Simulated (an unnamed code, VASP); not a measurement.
**NaRh: VASP beside the unnamed code**

Contents of INCAR:

```
SYSTEM = NaRh
PREC = Accurate
ENCUT = 520
EDIFF = 1E-7
ISMEAR = -1
SIGMA = 0.056
LREAL = .FALSE.
LASPH = .TRUE.
NELM = 100
ALGO = Normal
ISIF = 2
LWAVE = .FALSE.
LCHARG = .FALSE.
GGA = PE
NBANDS = 18
```

File KPOINTS:

```
Automatic mesh
0
G
  6 6 6
  0 0 0
```

The input POSCAR:

```
NaRh
1.0
    3.2165600000      0.0000000000      0.0000000000
    0.0000000000      3.2165600000      0.0000000000
    0.0000000000      0.0000000000      3.2165600000
Rh Na
1 1
Direct
    0.5000000000      0.5000000000      0.5000000000
    0.0000000000      0.0000000000      0.0000000000
```

Input for the unnamed code:

```yaml
crystal:
  lattice:
    - [3.21656, 0.0, 0.0]
    - [0.0, 3.21656, 0.0]
    - [0.0, 0.0, 3.21656]
  atoms:
    - { symbol: Rh, position: [0.5, 0.5, 0.5] }
    - { symbol: Na, position: [0.0, 0.0, 0.0] }
  symmetry: { tolerance: 0.0003 }
kpoints:
  mp_grid: { grid: [6, 6, 6], shift: [0, 0, 0] }
magnetization:
  spin_polarized: false
scf:
  occupations: { method: fermi_dirac, width: 0.056 }
hamiltonian:
  pseudopotentials: { kind: paw }
  xc: pbe
basis:
  ecutwfc: 420
output:
  forces: true
  stress: true
  eigenvalues: true
  write_density: true
  write_potential: true
  elf: true
  volumetric_format: npy
```

The cell was built by a generator and needn't be a form met in nature.

Alike in both runs: task single point; functional PBE; k mesh 6 × 6 × 6; occupations fermi-dirac, width 0.056 eV; no spin polarisation.

```csv
,VASP,unnamed code
version,VASP 6.6.1,unnamed code
potentials or method,"VASP PAW PBE potentials, release 64 (Rh_pv, Na_pv)",PAW plane waves
plane-wave cutoff (eV),520,420
valence electrons in the cell,22,26
```

The unnamed code gave:

- gap on the k mesh at the Fermi level (eV): none
- pressure (GPa): 3.2

Question: Estimate VASP's values.

Answer: gap on the k mesh at the Fermi level (eV): none; pressure (GPa): 3.4.

A gap of «none» marks a metal or a gap that the smearing closes. The two sets of potentials don't hold the same shells in valence.

How long it took:

- unnamed code: 0.41 s of wall time on 1 thread of an AMD EPYC 9R45 (Zen 5), started by `dft run input.yaml --threads 1 --pin off --max-ram 2560MiB --backend cpu --events-out ev --progress --plain --runs-dir out`.

Each run was timed once on a host shared with other jobs, which can slow it. A run may also have computed things that aren't shown. The unnamed code was a development build.
